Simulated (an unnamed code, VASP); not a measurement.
## Cross-check of Te2Pd between VASP and the unnamed code

One calculation is typed for both programs; each brings its own data sets. How far apart do they land? The cell is taken from a series of runs on this material, whose earlier steps may have relaxed, scaled, displaced or heated it; both programs get it as it stands.

Program: the unnamed code. Level of theory: plane waves, with VASP 6.6.1 beside it; PBEsol. Results are calculated unless marked as measured.

### Step 1. The structure

The cell holds 3 atoms: 1 Pd and 2 Te. Its edges and angles: a = 3.964 Å, b = 3.964 Å, c = 30.424 Å, α = 90.0°, β = 90.0°, γ = 120.0°. Vacuum lies along c.

### Step 2. VASP: zone-centre phonons, PBEsol

Second derivatives magnify differences that forces hide, and they need a tight electronic threshold.

Lines of VASP's logs that name or quote its potential files are left out.

INCAR

```
SYSTEM = Te2Pd
PREC = Accurate
ENCUT = 500
EDIFF = 1E-08
NELM = 120
ISMEAR = 0
SIGMA = 0.02
LREAL = .FALSE.
ALGO = Normal
GGA = PS
NBANDS = 17
LASPH = .TRUE.
LORBIT = 11
LWAVE = .FALSE.
LCHARG = .FALSE.
ISIF = 2
IBRION = 8
GGA_COMPAT = .FALSE.
EFERMI = MIDGAP
NELMDL = -8
KPAR = 2
```

POSCAR

```
Te2Pd
1.0
    3.9643641270      0.0000000000      0.0000000000
   -1.9821820635      3.4332400439      0.0000000000
    0.0000000000      0.0000000000     30.4240000000
Pd Te
1 2
Direct
    0.0000000000      0.0000000000      0.3286878780
    0.3333333333      0.6666666667      0.3735710559
    0.6666666667      0.3333333333      0.2838047001
```

KPOINTS

```
Automatic mesh
0
Gamma
12 12 1
0 0 0
```

Potentials, in the order of the species: Pd and Te (PBE family, release 64).

Run with:

```console
$ mpirun -np 2 vasp_std
```

Numbers of over 12 decimals in the logs are rounded to 6 here.

The log of the run:

```text
[banner, memory and clock lines left out]
running    2 mpi-ranks, on    1 nodes
 distrk:  each k-point on    1 cores,    2 groups
 distr:  one band on    1 cores,    1 groups

 POSCAR found type information on POSCAR PdTe
 POSCAR found :  2 types and       3 ions
|                                                                             |
|               ----> ADVICE to this user running VASP <----                  |
|                                                                             |
|     You enforced a specific xc type in the INCAR file but a different       |
|     [... a line on the potential file left out ...]
|     I HOPE YOU KNOW WHAT YOU ARE DOING!                                     |
|                                                                             |

 LDA part: xc-table for (Slater+PW92), standard interpolation
 POSCAR, INCAR and KPOINTS ok, starting setup
 FFT: planning ... GRIDC
 FFT: planning ... GRID_SOFT
 FFT: planning ... GRID
 WAVECAR not read
 entering main loop
       N       E                     dE             d eps       ncg     rms          rms(c)
DAV:   1     0.157965282642E+03    0.15797E+03   -0.64271E+03   646   0.860E+02
DAV:   2     0.131545187021E+01   -0.15665E+03   -0.14740E+03   981   0.152E+02
DAV:   3    -0.138002162735E+02   -0.15116E+02   -0.14930E+02   743   0.590E+01
DAV:   4    -0.141446281548E+02   -0.34441E+00   -0.34411E+00  1020   0.102E+01
DAV:   5    -0.141482722926E+02   -0.36441E-02   -0.36440E-02  1018   0.102E+00
DAV:   6    -0.141483569924E+02   -0.84700E-04   -0.84699E-04  1042   0.103E-01
DAV:   7    -0.141483594919E+02   -0.24996E-05   -0.24996E-05  1018   0.165E-02
DAV:   8    -0.141483595804E+02   -0.88446E-07   -0.88306E-07  1053   0.225E-03    0.110E+01
DAV:   9    -0.138897865752E+02    0.25857E+00   -0.32244E+00   656   0.181E+01    0.707E+00
DAV:  10    -0.137584781686E+02    0.13131E+00   -0.16421E+00   766   0.143E+01    0.335E+00
DAV:  11    -0.136545622950E+02    0.10392E+00   -0.24884E-01   835   0.547E+00    0.734E-01
DAV:  12    -0.136508804897E+02    0.36818E-02   -0.36928E-02   857   0.151E+00    0.272E-01
DAV:  13    -0.136508979437E+02   -0.17454E-04   -0.20418E-03   856   0.323E-01    0.189E-01
DAV:  14    -0.136509202729E+02   -0.22329E-04   -0.29247E-04   840   0.128E-01    0.940E-02
[...]
DAV:  25    -0.136511831819E+02   -0.57747E-06   -0.28502E-09   733   0.335E-04    0.134E-03
DAV:  26    -0.136511839894E+02   -0.80744E-06   -0.10221E-08   660   0.753E-04    0.254E-04
DAV:  27    -0.136511843546E+02   -0.36527E-06   -0.13426E-09   671   0.208E-04    0.243E-04
DAV:  28    -0.136511846104E+02   -0.25576E-06   -0.36072E-09   642   0.427E-04    0.212E-04
DAV:  29    -0.136511847023E+02   -0.91967E-07    0.17393E-10   645   0.119E-04    0.146E-04
DAV:  30    -0.136511847597E+02   -0.57340E-07    0.11487E-10   557   0.961E-05    0.500E-05
DAV:  31    -0.136511847739E+02   -0.14220E-07    0.53079E-10   633   0.582E-05    0.105E-05
DAV:  32    -0.136511847799E+02   -0.60072E-08    0.56565E-10   564   0.317E-05
   1 F= -.13651185E+02 E0= -.13651185E+02  d E =-.263304E-18
 Linear response reoptimize wavefunctions to high precision
DAV:   1    -0.136511847801E+02   -0.16053E-09    0.59985E-10   651   0.107E-05
DAV:   2    -0.136511847801E+02   -0.30013E-10    0.60896E-10   609   0.230E-06
 Linear response DOF=           4
 Linear response progress:
  Degree of freedom:   1/  4
       N       E                     dE             d eps       ncg     rms          rms(c)
RMM:   1    -0.256718746200E+00   -0.25672E+00   -0.25318E-01  2650   0.342E+00
RMM:   2    -0.253585580623E+00    0.31332E-02   -0.65744E-03  2242   0.510E-01    0.184E-01
RMM:   3    -0.253668237946E+00   -0.82657E-04   -0.27681E-04  2201   0.114E-01    0.111E-01
RMM:   4    -0.254252670176E+00   -0.58443E-03   -0.55818E-04  2283   0.134E-01    0.202E-02
RMM:   5    -0.254158623610E+00    0.94047E-04   -0.21947E-05  2313   0.313E-02    0.103E-02
RMM:   6    -0.254111783550E+00    0.46840E-04   -0.95277E-06  2367   0.170E-02    0.181E-03
RMM:   7    -0.254111204068E+00    0.57948E-06   -0.95867E-07  2503   0.547E-03    0.142E-03
RMM:   8    -0.254105263234E+00    0.59408E-05   -0.52930E-07  2537   0.136E-03    0.101E-03
RMM:   9    -0.254093398985E+00    0.11864E-04   -0.48041E-07  2508   0.162E-03    0.190E-04
RMM:  10    -0.254093945910E+00   -0.54693E-06   -0.57876E-07  2581   0.411E-04    0.923E-05
RMM:  11    -0.254094866825E+00   -0.92092E-06   -0.26651E-08  2613   0.134E-04    0.165E-05
RMM:  12    -0.254095041577E+00   -0.17475E-06   -0.20699E-08  2656   0.554E-05    0.986E-06
RMM:  13    -0.254095047729E+00   -0.61524E-08   -0.20867E-09  2598   0.213E-05    0.468E-06
 first order change of Fermi-energy   0.80815E-03
 force on displaced ion       1 direction 1 : -11.147   0.000   0.000
 Linear response progress:
  Degree of freedom:   2/  4
       N       E                     dE             d eps       ncg     rms          rms(c)
RMM:   1    -0.278572869564E+00   -0.27857E+00   -0.25383E-01  1214   0.342E+00
RMM:   2    -0.275238101358E+00    0.33348E-02   -0.68015E-03  1010   0.541E-01    0.188E-01
RMM:   3    -0.275257284202E+00   -0.19183E-04   -0.33924E-04  1012   0.135E-01    0.110E-01
RMM:   4    -0.275762090418E+00   -0.50481E-03   -0.69867E-04  1106   0.152E-01    0.264E-02
RMM:   5    -0.275725934492E+00    0.36156E-04   -0.32782E-05  1120   0.314E-02    0.155E-02
RMM:   6    -0.275674322433E+00    0.51612E-04   -0.13323E-05  1090   0.202E-02    0.558E-03
RMM:   7    -0.275655147579E+00    0.19175E-04   -0.14096E-06  1114   0.703E-03    0.164E-03
RMM:   8    -0.275637388281E+00    0.17759E-04   -0.28872E-07  1144   0.281E-03    0.390E-04
RMM:   9    -0.275637763266E+00   -0.37498E-06   -0.18446E-08  1164   0.638E-04    0.316E-04
RMM:  10    -0.275638075893E+00   -0.31263E-06    0.16966E-08  1165   0.201E-04    0.259E-04
RMM:  11    -0.275638893388E+00   -0.81749E-06    0.31942E-08  1148   0.247E-04    0.621E-05
RMM:  12    -0.275639096899E+00   -0.20351E-06    0.13807E-07  1183   0.135E-04    0.236E-05
RMM:  13    -0.275639071939E+00    0.24959E-07    0.27501E-07  1157   0.947E-05    0.142E-05
RMM:  14    -0.275639094840E+00   -0.22901E-07   -0.61259E-08  1199   0.274E-05    0.148E-05
RMM:  15    -0.275639060733E+00    0.34107E-07    0.18677E-08  1186   0.353E-05    0.404E-06
RMM:  16    -0.275639025754E+00    0.34979E-07   -0.15975E-08  1192   0.149E-05    0.456E-06
RMM:  17    -0.275639049136E+00   -0.23382E-07   -0.18724E-08  1162   0.131E-05    0.205E-06
RMM:  18    -0.275639072288E+00   -0.23152E-07   -0.36351E-09  1176   0.110E-05    0.172E-06
RMM:  19    -0.275639054580E+00    0.17708E-07   -0.94875E-09  1132   0.803E-06    0.641E-07
RMM:  20    -0.275639050161E+00    0.44194E-08    0.67860E-09   964   0.438E-06    0.271E-07
 first order change of Fermi-energy   0.22794E-02
 force on displaced ion       1 direction 3 :   0.000  -0.000 -11.601
 Linear response progress:
  Degree of freedom:   3/  4
       N       E                     dE             d eps       ncg     rms          rms(c)
RMM:   1    -0.422810593282E-01   -0.42281E-01    0.35130E-02  6081   0.105E+00
RMM:   2    -0.418355610147E-01    0.44550E-03   -0.19999E-03  4122   0.238E-01    0.721E-02
RMM:   3    -0.418053471077E-01    0.30214E-04   -0.96199E-05  4114   0.588E-02    0.466E-02
RMM:   4    -0.417649896308E-01    0.40357E-04   -0.15490E-05  4335   0.241E-02    0.129E-02
RMM:   5    -0.417564659935E-01    0.85236E-05   -0.10320E-06  4457   0.700E-03    0.353E-03
RMM:   6    -0.417519812565E-01    0.44847E-05   -0.83616E-08  4519   0.246E-03    0.862E-04
RMM:   7    -0.417516717897E-01    0.30947E-06    0.20667E-09  4584   0.689E-04    0.423E-04
RMM:   8    -0.417515435934E-01    0.12820E-06   -0.33169E-08  4572   0.329E-04    0.192E-04
RMM:   9    -0.417514653629E-01    0.78230E-07   -0.17664E-08  4548   0.165E-04    0.312E-05
RMM:  10    -0.417514387241E-01    0.26639E-07   -0.29987E-08  4658   0.528E-05    0.137E-05
RMM:  11    -0.417514334966E-01    0.52274E-08   -0.15310E-08  4578   0.244E-05    0.769E-06
 first order change of Fermi-energy   0.40882E+00
 force on displaced ion       2 direction 1 :  -6.291  -0.000  -0.000
 Linear response progress:
  Degree of freedom:   4/  4
       N       E                     dE             d eps       ncg     rms          rms(c)
RMM:   1    -0.754689202696E-01   -0.75469E-01    0.35316E-02  1465   0.102E+00
RMM:   2    -0.747551568522E-01    0.71376E-03   -0.16870E-03  1081   0.227E-01    0.134E-01
RMM:   3    -0.746417094803E-01    0.11345E-03   -0.11437E-04  1122   0.598E-02    0.891E-02
RMM:   4    -0.745621870428E-01    0.79522E-04   -0.66324E-05  1161   0.390E-02    0.236E-02
RMM:   5    -0.745457427903E-01    0.16444E-04   -0.19322E-05  1151   0.241E-02    0.111E-02
RMM:   6    -0.745555063402E-01   -0.97635E-05   -0.53137E-06  1136   0.123E-02    0.721E-03
RMM:   7    -0.745595132341E-01   -0.40069E-05   -0.32772E-07  1164   0.447E-03    0.144E-03
RMM:   8    -0.745607514086E-01   -0.12382E-05   -0.36484E-07  1165   0.196E-03    0.109E-03
RMM:   9    -0.745610557260E-01   -0.30432E-06    0.11756E-07  1165   0.140E-03    0.639E-04
RMM:  10    -0.745627097867E-01   -0.16541E-05    0.26394E-08  1159   0.407E-04    0.354E-04
RMM:  11    -0.745651398573E-01   -0.24301E-05   -0.41234E-08  1137   0.366E-04    0.130E-04
RMM:  12    -0.745670355051E-01   -0.18956E-05   -0.12747E-08  1186   0.330E-04    0.158E-04
RMM:  13    -0.745677968733E-01   -0.76137E-06   -0.24926E-08  1209   0.260E-04    0.493E-05
RMM:  14    -0.745680426593E-01   -0.24579E-06   -0.12463E-07  1205   0.564E-05    0.321E-05
RMM:  15    -0.745681001153E-01   -0.57456E-07    0.60157E-10  1240   0.100E-04    0.152E-05
RMM:  16    -0.745680838185E-01    0.16297E-07   -0.20759E-09  1221   0.374E-05    0.267E-05
RMM:  17    -0.745681123595E-01   -0.28541E-07    0.35019E-08  1251   0.345E-05    0.367E-06
RMM:  18    -0.745681236799E-01   -0.11320E-07    0.27320E-09  1181   0.156E-05    0.102E-05
RMM:  19    -0.745681282038E-01   -0.45240E-08   -0.14681E-08  1093   0.107E-05    0.243E-06
 first order change of Fermi-energy  -0.16897E+00
 force on displaced ion       2 direction 3 :   0.000  -0.000  -7.633
 Linear response finished
```

From OUTCAR (step 2):

```text
ion  position               nearest neighbor table
   1  0.000  0.000  0.329-   3 2.67   2 2.67   3 2.67   2 2.67   3 2.67   2 2.67
   2  0.333  0.667  0.374-   1 2.67   1 2.67   1 2.67   3 3.56   3 3.56   3 3.56
   3  0.667  0.333  0.284-   1 2.67   1 2.67   1 2.67   2 3.56   2 3.56   2 3.56

  LATTYP: Found a hexagonal cell.
 ALAT       =     3.9643641270
 C/A-ratio  =     7.6743707251

 Subroutine GETGRP returns: Found 12 space group operations
 (whereof  6 operations were pure point group operations)

The static configuration has the point symmetry C_3v.
 The point group associated with its full space group is D_3d.

 Found     19 irreducible k-points:

   k-points           NKPTS =     19   k-points in BZ     NKDIM =     19   number of bands    NBANDS=     17

   dimension x,y,z NGX =    30 NGY =   30 NGZ =  224
   dimension x,y,z NGXF=    60 NGYF=   60 NGZF=  448

   ENCUT  =  500.0 eV  36.75 Ry    6.06 a.u.   7.23  7.23 55.47*2*pi/ulx,y,z

   NELECT =      22.0000    total number of electrons

 k-points in reciprocal lattice and weights: Automatic mesh
   0.00000000  0.00000000  0.00000000       0.007
   0.08333333 -0.00000000  0.00000000       0.042
   0.16666667  0.00000000  0.00000000       0.042
   0.25000000  0.00000000  0.00000000       0.042
   0.33333333  0.00000000  0.00000000       0.042
   0.41666667  0.00000000  0.00000000       0.042
   0.50000000  0.00000000  0.00000000       0.021
   0.08333333  0.08333333  0.00000000       0.042
   0.16666667  0.08333333  0.00000000       0.083
[...]
0.33333333  0.25000000  0.00000000       0.083
   0.33333333  0.33333333  0.00000000       0.014

 average (electrostatic) potential at core
       1 -83.8639       2 -96.8694       3 -96.8694

  Total       -0.0155645     -0.0155645     -0.0075820      0.0000000      0.0000000      0.0000000
  in kB       -0.0602216     -0.0602216     -0.0293358      0.0000000      0.0000000      0.0000000
  external PRESSURE =      -0.0499264 kB  Pullay stress =       0.0000000 kB

  energy-cutoff  :      500.00
  volume of cell :      414.09
      direct lattice vectors                 reciprocal lattice vectors
     3.964364127  0.000000000  0.000000000     0.252247263  0.145635025  0.000000000
    -1.982182064  3.433240044  0.000000000     0.000000000  0.291270050  0.000000000
     0.000000000  0.000000000 30.424000000     0.000000000  0.000000000  0.032868788

 POSITION                                       TOTAL-FORCE (eV/Angst)
 -----------------------------------------------------------------------------------
      0.00000      0.00000     10.00000        -0.000000      0.000000      0.000000
     -0.00000      2.28883     11.36553        -0.000000      0.000000      0.000020
      1.98218      1.14441      8.63447         0.000000     -0.000000     -0.000020
 -----------------------------------------------------------------------------------
    total drift:                                0.000000      0.000000     -0.000078

 Eigenvectors and eigenvalues of the dynamical matrix
 ----------------------------------------------------

   1 f  =    6.145868 THz    38.615627 2PiTHz  205.004089 cm-1    25.417256 meV
             X         Y         Z           dx          dy          dz
      0.000000  0.000000 10.000000     0.000000    0.000000   -0.839864
     -0.000000  2.288827 11.365526     0.000000   -0.000000    0.383815
      1.982182  1.144413  8.634474    -0.000000   -0.000000    0.383815

   2 f  =    6.024594 THz    37.853638 2PiTHz  200.958811 cm-1    24.915706 meV
             X         Y         Z           dx          dy          dz
      0.000000  0.000000 10.000000     0.000010    0.839815    0.000000
     -0.000000  2.288827 11.365526    -0.000005   -0.383869   -0.000000
      1.982182  1.144413  8.634474    -0.000005   -0.383869    0.000000

   3 f  =    6.024594 THz    37.853638 2PiTHz  200.958811 cm-1    24.915706 meV
             X         Y         Z           dx          dy          dz
      0.000000  0.000000 10.000000    -0.839815    0.000010   -0.000000
     -0.000000  2.288827 11.365526     0.383869   -0.000005   -0.000000
      1.982182  1.144413  8.634474     0.383869   -0.000005   -0.000000

   4 f  =    4.255951 THz    26.740926 2PiTHz  141.963231 cm-1    17.601189 meV
             X         Y         Z           dx          dy          dz
      0.000000  0.000000 10.000000     0.000000    0.000000    0.000000
     -0.000000  2.288827 11.365526     0.000000   -0.000000    0.707107
      1.982182  1.144413  8.634474    -0.000000    0.000000   -0.707107

   5 f  =    3.660779 THz    23.001351 2PiTHz  122.110433 cm-1    15.139757 meV
             X         Y         Z           dx          dy          dz
      0.000000  0.000000 10.000000     0.000000    0.000000    0.000000
     -0.000000  2.288827 11.365526     0.000002   -0.707107   -0.000000
      1.982182  1.144413  8.634474    -0.000002    0.707107    0.000000

   6 f  =    3.660779 THz    23.001351 2PiTHz  122.110433 cm-1    15.139757 meV
             X         Y         Z           dx          dy          dz
      0.000000  0.000000 10.000000     0.000000    0.000000    0.000000
     -0.000000  2.288827 11.365526     0.707107    0.000002    0.000000
      1.982182  1.144413  8.634474    -0.707107   -0.000002    0.000000

   7 f/i=    0.002301 THz     0.014455 2PiTHz    0.076737 cm-1     0.009514 meV
             X         Y         Z           dx          dy          dz
      0.000000  0.000000 10.000000     0.000000   -0.000000   -0.542797
     -0.000000  2.288827 11.365526     0.000000   -0.000000   -0.593874
      1.982182  1.144413  8.634474     0.000000   -0.000000   -0.593874

   8 f/i=    0.002802 THz     0.017605 2PiTHz    0.093462 cm-1     0.011588 meV
             X         Y         Z           dx          dy          dz
      0.000000  0.000000 10.000000    -0.542850    0.004930   -0.000000
     -0.000000  2.288827 11.365526    -0.593814    0.005393   -0.000000
      1.982182  1.144413  8.634474    -0.593814    0.005393   -0.000000

   9 f/i=    0.002802 THz     0.017605 2PiTHz    0.093462 cm-1     0.011588 meV
             X         Y         Z           dx          dy          dz
      0.000000  0.000000 10.000000     0.004930    0.542850   -0.000000
     -0.000000  2.288827 11.365526     0.005393    0.593814   -0.000000
      1.982182  1.144413  8.634474     0.005393    0.593814   -0.000000

 ELASTIC MODULI CONTR FROM IONIC RELAXATION (kBar)
 Direction    XX          YY          ZZ          XY          YZ          ZX
 --------------------------------------------------------------------------------
 XX        -124.1976    -62.1336   -112.5415      0.0000     56.9846     -0.0000
 YY         -62.1336   -124.1976   -112.5415     -0.0000    -56.9846      0.0000
 ZZ        -112.5415   -112.5415   -135.9472     -0.0000     -0.0000      0.0000
 XY           0.0000     -0.0000     -0.0000    -31.0320     -0.0000     51.4044
 YZ          56.9846    -56.9846     -0.0000     -0.0000   -104.6417      0.0000
 ZX          -0.0000      0.0000      0.0000     51.4044      0.0000    -85.1513
 --------------------------------------------------------------------------------
```

[end of part 1 of 2]

[Lines on the potential files, build, host, timing and source positions are cut from VASP's logs without a mark.]

[Logs are printed without paths, hosts, clocks, repeated set-up lines and the standing remarks that a program may print on its own settings, such as how far it seeks lower states.]

[Hosts, paths, dates, database ids (printed as entryN), source tags and the programs' standing remarks are cut or masked in the printed files.]

[VASP runs that did not converge can be left out without a line of their own.]
